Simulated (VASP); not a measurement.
Calculation: PBEsol GGA, VASP's PBE PAW potentials (set 64) (plane waves; VASP).

The input files of a VASP run:

**POSCAR**
```
Na2O
1
    0.0000000000     2.7658664290     2.7658664290
    2.7658664290    -0.0000000000     2.7658664290
    2.7658664290     2.7658664290     0.0000000000
Na O
2 1
Direct
  0.2500000000   0.2500000000   0.2500000000
  0.7500000000   0.7500000000   0.7500000000
  0.0000000000   0.0000000000   0.0000000000
```

KPOINTS:
```
Automatic mesh
0
Gamma
9 9 9
0 0 0
```

### INCAR
```
SYSTEM = Na2O
PREC = Accurate; ENCUT = 520; LREAL = F
LASPH = T
EDIFF = 1E-7; NELM = 100; ALGO = Normal
ISMEAR = -5
GGA = PS
ISIF = 2
LWAVE = F; LCHARG = T; LORBIT = 11
NEDOS = 601
```

POTCAR, in this order: Na_pv O (PBE.64 set). Program: vasp_std.

Output

### OSZICAR
```
       N       E                     dE             d eps       ncg     rms          rms(c)
DAV:   1     0.160801057329E+03    0.16080E+03   -0.11120E+04   980   0.177E+03
DAV:   2    -0.833655197937E+00   -0.16163E+03   -0.15614E+03  1082   0.406E+02
DAV:   3    -0.143588300464E+02   -0.13525E+02   -0.13491E+02  1160   0.114E+02
DAV:   4    -0.145371882972E+02   -0.17836E+00   -0.17820E+00  1124   0.151E+01
DAV:   5    -0.145394864350E+02   -0.22981E-02   -0.22981E-02  1154   0.173E+00    0.864E+00
DAV:   6    -0.119109919433E+02    0.26285E+01   -0.15064E+01  1154   0.342E+01    0.456E+00
DAV:   7    -0.117230545527E+02    0.18794E+00   -0.87967E-01   992   0.646E+00    0.171E+00
DAV:   8    -0.116634191730E+02    0.59635E-01   -0.18951E-01  1024   0.476E+00    0.455E-01
DAV:   9    -0.116585455687E+02    0.48736E-02   -0.11005E-02  1468   0.142E+00    0.127E-01
DAV:  10    -0.116592958321E+02   -0.75026E-03   -0.17360E-03  1010   0.350E-01    0.299E-02
DAV:  11    -0.116592867251E+02    0.91070E-05   -0.10860E-04  1220   0.105E-01    0.138E-02
DAV:  12    -0.116592857575E+02    0.96759E-06   -0.15005E-05  1080   0.538E-02    0.548E-03
DAV:  13    -0.116592858193E+02   -0.61828E-07   -0.19978E-06  1102   0.102E-02    0.317E-03
DAV:  14    -0.116592856304E+02    0.18888E-06   -0.43661E-07  1082   0.462E-03    0.491E-04
DAV:  15    -0.116592856253E+02    0.51757E-08   -0.44180E-08   544   0.161E-03
   1 F= -.11659286E+02 E0= -.11659286E+02  d E =0.000000E+00
```

**OUTCAR**
```
------------------------ aborting loop because EDIFF is reached ----------------------------------------
  FORCE on cell =-STRESS in cart. coord.  units (eV):
  Direction    XX          YY          ZZ          XY          YZ          ZX
  --------------------------------------------------------------------------------------
  Total       -0.0168516     -0.0168516     -0.0168516      0.0000000      0.0000000      0.0000000
  in kB       -0.6380122     -0.6380122     -0.6380122      0.0000000      0.0000000      0.0000000
  external PRESSURE =      -0.6380122 kB  Pullay stress =       0.0000000 kB
  volume of cell :       42.32
      direct lattice vectors                 reciprocal lattice vectors
     0.000000000  2.765866429  2.765866429    -0.180775179  0.180775179  0.180775179
     2.765866429  0.000000000  2.765866429     0.180775179 -0.180775179  0.180775179
     2.765866429  2.765866429  0.000000000     0.180775179  0.180775179 -0.180775179
 POSITION                                       TOTAL-FORCE (eV/Angst)
 -----------------------------------------------------------------------------------
      1.38293      1.38293      1.38293         0.000000     -0.000000     -0.000000
      4.14880      4.14880      4.14880        -0.000000     -0.000000      0.000000
      0.00000      0.00000      0.00000        -0.000000      0.000000     -0.000000
 -----------------------------------------------------------------------------------
    total drift:                                0.000000     -0.000000      0.000000
  FREE ENERGIE OF THE ION-ELECTRON SYSTEM (eV)
  ---------------------------------------------------
  free  energy   TOTEN  =       -11.6592856253 eV

  energy  without entropy=      -11.6592856253  energy(sigma->0) =      -11.65928563

 total charge

# of ion       s       p       d       tot
------------------------------------------
    1        0.083   6.007   0.000   6.089
    2        0.083   6.007   0.000   6.089
    3        1.541   3.376   0.000   4.917
--------------------------------------------------
tot          1.706  15.389   0.000  17.095
```
(Selected blocks of OUTCAR.)

The compound is Na2O in the antifluorite structure. It was relaxed first.
